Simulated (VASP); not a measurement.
Calculation: r2SCAN meta-GGA with spin-orbit coupling, VASP's PBE PAW potentials (set 64) (plane waves; VASP).

Input for VASP

**POSCAR**
```
MoS2
1
    1.5911340463    -2.7559247284     0.0000000000
    1.5911340463     2.7559247284     0.0000000000
    0.0000000000     0.0000000000    12.7656669158
Mo S
2 4
Direct
  0.3333330000   0.6666670000   0.2500000000
  0.6666670000   0.3333330000   0.7500000000
  0.3333330000   0.6666670000   0.8716702777
  0.6666670000   0.3333330000   0.3716702777
  0.6666670000   0.3333330000   0.1283297223
  0.3333330000   0.6666670000   0.6283297223
```

INCAR:
```
# general
SYSTEM      =  MoS2
PREC        =  Accurate
ENCUT       =  400
LREAL       =  .False.
LASPH       =  .True.

# electronic loop
EDIFF       =  1E-6
NELM        =  100
ALGO        =  Normal
LMAXMIX     =  4
LMIXTAU     =  .True.

# smearing
ISMEAR      =  0
SIGMA       =  0.05

# functional
METAGGA     =  R2SCAN
GGA_COMPAT  =  .False.

# spin
MAGMOM      =  0 0 0 0 0 0 0 0 0 0 0 0 0 0 0 0 0 0
LSORBIT     =  .True.

# output
LWAVE       =  .False.
LCHARG      =  .False.
```

KPOINTS:
```
Automatic mesh
0
G
7 7 2
0 0 0
```

**KPOINTS_OPT**
```
k-points along high-symmetry lines
5
Line-mode
Reciprocal
  0.000000   0.000000   0.000000 ! GAMMA
  0.000000   0.500000   0.000000 ! M

  0.000000   0.500000   0.000000 ! M
 -0.333333   0.666667   0.000000 ! K

 -0.333333   0.666667   0.000000 ! K
  0.000000   0.000000   0.000000 ! GAMMA

  0.000000   0.000000   0.000000 ! GAMMA
  0.000000   0.000000   0.500000 ! A

  0.000000   0.000000   0.500000 ! A
  0.000000   0.500000   0.500000 ! L

  0.000000   0.500000   0.500000 ! L
 -0.333333   0.666667   0.500000 ! H

 -0.333333   0.666667   0.500000 ! H
  0.000000   0.000000   0.500000 ! A

  0.000000   0.500000   0.500000 ! L
  0.000000   0.500000   0.000000 ! M

 -0.333333   0.666667   0.500000 ! H
 -0.333333   0.666667   0.000000 ! K
```

POTCAR, in this order: Mo_sv S (PBE.64 set). Program: vasp_ncl.

What VASP printed:

File OUTCAR:
```
 ion  position               nearest neighbor table
   1  0.333  0.667  0.250-   4 2.41   5 2.41   4 2.41   5 2.41   4 2.41   5 2.41
   2  0.667  0.333  0.750-   3 2.41   6 2.41   3 2.41   6 2.41   3 2.41   6 2.41
   3  0.333  0.667  0.872-   2 2.41   2 2.41   2 2.41
   4  0.667  0.333  0.372-   1 2.41   1 2.41   1 2.41
   5  0.667  0.333  0.128-   1 2.41   1 2.41   1 2.41
   6  0.333  0.667  0.628-   2 2.41   2 2.41   2 2.41
  LATTYP: Found a hexagonal cell.
 ALAT       =     3.1822678489
 C/A-ratio  =     4.0114998241
 Subroutine PRICEL returns:
 Original cell was already a primitive cell.
 Subroutine GETGRP returns: Found 24 space group operations
The static configuration has the point symmetry D_3d.
 The point group associated with its full space group is D_6h.
The dynamic configuration has the point symmetry D_3d.
The overall configuration has the point symmetry D_3d.
 Subroutine INISYM returns: Found 24 space group operations
 Subroutine IBZKPT returns following result:
 Found     16 irreducible k-points:

 Following reciprocal coordinates:
            Coordinates               Weight
  0.000000  0.000000  0.000000      1.000000
  0.142857  0.000000  0.000000      6.000000
  0.285714  0.000000  0.000000      6.000000
  0.428571  0.000000  0.000000      6.000000
  0.142857  0.142857  0.000000      6.000000
  0.285714  0.142857  0.000000     12.000000
  0.428571  0.142857  0.000000      6.000000
  0.285714  0.285714  0.000000      6.000000
  0.000000  0.000000  0.500000      1.000000
  0.142857  0.000000  0.500000      6.000000
  0.285714  0.000000  0.500000      6.000000
  0.428571  0.000000  0.500000      6.000000
  0.142857  0.142857  0.500000      6.000000
  0.285714  0.142857  0.500000     12.000000
  0.428571  0.142857  0.500000      6.000000
  0.285714  0.285714  0.500000      6.000000
   k-points           NKPTS =     16   k-points in BZ     NKDIM =     16   number of bands    NBANDS=     62
   number of dos      NEDOS =    301   number of ions     NIONS =      6
   total plane-waves  NPLWV =  48384
   dimension x,y,z NGX =    24 NGY =   24 NGZ =   84
   dimension x,y,z NGXF=    48 NGYF=   48 NGZF=  168
   ions per type =               2   4
   PREC   = accura    normal or accurate (medium, high low for compatibility)
   ISTART =      0    job   : 0-new  1-cont  2-samecut
   ICHARG =      2    charge: 1-file 2-atom 10-const
   ISPIN  =      1    spin polarized calculation?
   LNONCOLLINEAR =      T non collinear calculations
   LSORBIT =      T    spin-orbit coupling
   INIWAV =      1    electr: 0-lowe 1-rand  2-diag
   ENCUT  =  400.0 eV  29.40 Ry    5.42 a.u.   5.19  5.19 20.82*2*pi/ulx,y,z
   NELM   =    100;   NELMIN=  2; NELMDL= -5     # of ELM steps
   EDIFF  = 0.1E-05   stopping-criterion for ELM
   LREAL  =      F    real-space projection
   NLSPLINE    = F    spline interpolate recip. space projectors
   LMAXMIX     =    4 max onsite mixed and CHGCAR
   VOSKOWN=      0    Vosko Wilk Nusair interpolation
   EDIFFG = 0.1E-04   stopping-criterion for IOM
   NSW    =      0    number of steps for IOM
   NBLOCK =      1;   KBLOCK =      1    inner block; outer block
   IBRION =     -1    ionic relax: 0-MD 1-quasi-New 2-CG
   NFREE  =      0    steps in history (QN), initial steepest desc. (CG)
   ISIF   =      2    stress and relaxation
   ISYM   =      2    0-nonsym 1-usesym 2-fastsym
   TEIN   =    0.0    initial temperature
   TEBEG  =    0.0;   TEEND  =   0.0 temperature during run
   SMASS  =  -3.00    Nose mass-parameter (am)
   PSTRESS=    0.0 pullay stress
   NELECT =      52.0000    total number of electrons
   EFERMI =   0.00;   METHOD = LEGACY
   ISMEAR =     0;   SIGMA  =   0.05  broadening in eV -4-tet -1-fermi 0-gaus
   IALGO  =     38    algorithm
   LDIAG  =      T    sub-space diagonalisation (order eigenvalues)
...
```

**OSZICAR**
```
       N       E                     dE             d eps       ncg     rms          rms(c)
DAV:   1     0.361798960567E+03    0.36180E+03   -0.26412E+04  2280   0.133E+03
DAV:   2    -0.812638519034E+02   -0.44306E+03   -0.43059E+03  2382   0.377E+02
DAV:   3    -0.108755313204E+03   -0.27491E+02   -0.27186E+02  2472   0.825E+01
DAV:   4    -0.109600536024E+03   -0.84522E+00   -0.84144E+00  2538   0.136E+01
DAV:   5    -0.109622306027E+03   -0.21770E-01   -0.21735E-01  2538   0.213E+00    0.383E+01
DAV:   6    -0.850017776532E+02    0.24621E+02   -0.23082E+01  2298   0.321E+01    0.137E+01
DAV:   7    -0.909379168268E+02   -0.59361E+01   -0.66320E+00  2290   0.136E+01    0.678E+00
DAV:   8    -0.908456437600E+02    0.92273E-01   -0.18372E+00  2522   0.816E+00    0.394E+00
DAV:   9    -0.908521688422E+02   -0.65251E-02   -0.23554E-01  2394   0.333E+00    0.163E+00
DAV:  10    -0.903749824471E+02    0.47719E+00   -0.21092E-01  2502   0.323E+00    0.505E-01
DAV:  11    -0.902168660170E+02    0.15812E+00   -0.98754E-02  2200   0.211E+00    0.403E-01
DAV:  12    -0.900995688927E+02    0.11730E+00   -0.29969E-02  2294   0.108E+00    0.385E-01
DAV:  13    -0.901328228606E+02   -0.33254E-01   -0.22667E-03  2326   0.282E-01    0.372E-01
DAV:  14    -0.902633205359E+02   -0.13050E+00   -0.22728E-01  2046   0.277E+00    0.513E-01
DAV:  15    -0.902600850892E+02    0.32354E-02   -0.11862E-02  2314   0.635E-01    0.153E-01
DAV:  16    -0.902589859243E+02    0.10992E-02   -0.54692E-03  2274   0.422E-01    0.103E-01
DAV:  17    -0.902579020042E+02    0.10839E-02   -0.74610E-04  2490   0.139E-01    0.983E-02
DAV:  18    -0.902697201236E+02   -0.11818E-01   -0.82011E-03  2088   0.657E-01    0.434E-02
DAV:  19    -0.902697379318E+02   -0.17808E-04   -0.24810E-04  2348   0.793E-02    0.419E-02
DAV:  20    -0.902699412440E+02   -0.20331E-03   -0.44582E-05  2070   0.447E-02    0.345E-02
DAV:  21    -0.902701217244E+02   -0.18048E-03   -0.17944E-04  2294   0.854E-02    0.338E-02
DAV:  22    -0.902701137297E+02    0.79947E-05   -0.31523E-05  2310   0.254E-02    0.272E-02
DAV:  23    -0.902701144814E+02   -0.75174E-06   -0.20472E-06  1922   0.651E-03
   1 F= -.90270114E+02 E0= -.90270114E+02  d E =-.684618E-19  mag=     0.0000     0.0000    -0.0000
       N       E                     dE             ncg
       N       E                     dE             ncg
       N       E                     dE             ncg
```

OUTCAR:
```
------------------------ aborting loop because EDIFF is reached ----------------------------------------
  FORCE on cell =-STRESS in cart. coord.  units (eV):
  Direction    XX          YY          ZZ          XY          YZ          ZX
  --------------------------------------------------------------------------------------
  Total        0.0609558      0.0609558      0.0229519      0.0000000      0.0000000      0.0000000
  in kB        0.8723240      0.8723238      0.3284588      0.0000000      0.0000000      0.0000000
  external PRESSURE =       0.6910356 kB  Pullay stress =       0.0000000 kB
  volume of cell :      111.96
      direct lattice vectors                 reciprocal lattice vectors
     1.591134046 -2.755924728  0.000000000     0.314241280 -0.181427306  0.000000000
     1.591134046  2.755924728  0.000000000     0.314241280  0.181427306  0.000000000
     0.000000000  0.000000000 12.765666916     0.000000000  0.000000000  0.078335116
 POSITION                                       TOTAL-FORCE (eV/Angst)
 -----------------------------------------------------------------------------------
      1.59113      0.91864      3.19142        -0.000000     -0.000000     -0.000000
      1.59113     -0.91864      9.57425         0.000000      0.000000     -0.000000
      1.59113      0.91864     11.12745        -0.000000     -0.000000     -0.010878
      1.59113     -0.91864      4.74462        -0.000000      0.000000     -0.010878
      1.59113     -0.91864      1.63821        -0.000000     -0.000000      0.010878
      1.59113      0.91864      8.02105         0.000000      0.000000      0.010878
 -----------------------------------------------------------------------------------
    total drift:                                0.000233     -0.000000      0.000000
  FREE ENERGIE OF THE ION-ELECTRON SYSTEM (eV)
  ---------------------------------------------------
  free  energy   TOTEN  =       -90.2701144814 eV

  energy  without entropy=      -90.2701144814  energy(sigma->0) =      -90.27011448

 Ion:    1  E_soc:     -0.1849901

 Ion:    2  E_soc:     -0.1849901

 Ion:    3  E_soc:     -0.0021174

 Ion:    4  E_soc:     -0.0021174

 Ion:    5  E_soc:     -0.0021174

 Ion:    6  E_soc:     -0.0021174
```
(Selected blocks of OUTCAR.)

OUTCAR:
```
 val. band max:        6.7526091371   @ k =   0.0000   0.0000   0.0000

 cond. band min:       8.0223135497   @ k =   0.1429   0.1429   0.0000


 Fermi energy:         7.0525047281

 k-point     1 :       0.0000    0.0000    0.0000
  band No.  band energies     occupation
      1     -56.6665      1.00000
      2     -56.6665      1.00000
      3     -56.6664      1.00000
      4     -56.6664      1.00000
      5     -31.5790      1.00000
      6     -31.5790      1.00000
      7     -31.5787      1.00000
      8     -31.5787      1.00000
      9     -29.2209      1.00000
     10     -29.2209      1.00000
     11     -29.2205      1.00000
     12     -29.2205      1.00000
     13     -29.0688      1.00000
     14     -29.0688      1.00000
     15     -29.0687      1.00000
     16     -29.0687      1.00000
     17      -8.7453      1.00000
     18      -8.7453      1.00000
     19      -8.5776      1.00000
     20      -8.5776      1.00000
     21      -7.4044      1.00000
     22      -7.4044      1.00000
     23      -7.1195      1.00000
     24      -7.1195      1.00000
     25      -0.1440      1.00000
     26      -0.1440      1.00000
     27       0.6296      1.00000
     28       0.6296      1.00000
     29       3.2909      1.00000
     30       3.2909      1.00000
     31       3.2987      1.00000
     32       3.2987      1.00000
     33       3.3408      1.00000
     34       3.3408      1.00000
     35       3.3615      1.00000
     36       3.3615      1.00000
     37       3.4553      1.00000
     38       3.4553      1.00000
     39       4.4236      1.00000
     40       4.4236      1.00000
     41       4.4522      1.00000
     42       4.4522      1.00000
     43       4.5076      1.00000
     44       4.5076      1.00000
     45       4.5351      1.00000
     46       4.5351      1.00000
     47       5.2759      1.00000
     48       5.2759      1.00000
     49       5.7862      1.00000
     50       5.7862      1.00000
     51       6.7526      1.00000
...
```

The compound is MoS2 in the 2H layered structure. It was relaxed first, which changed the volume by +5 %. The band edges printed above are those of the 7×7×2 mesh, which misses K. With the high-symmetry lines included, the conduction band minimum lies at K, at 7.881 eV, and the indirect gap from Γ to K is 1.13 eV.
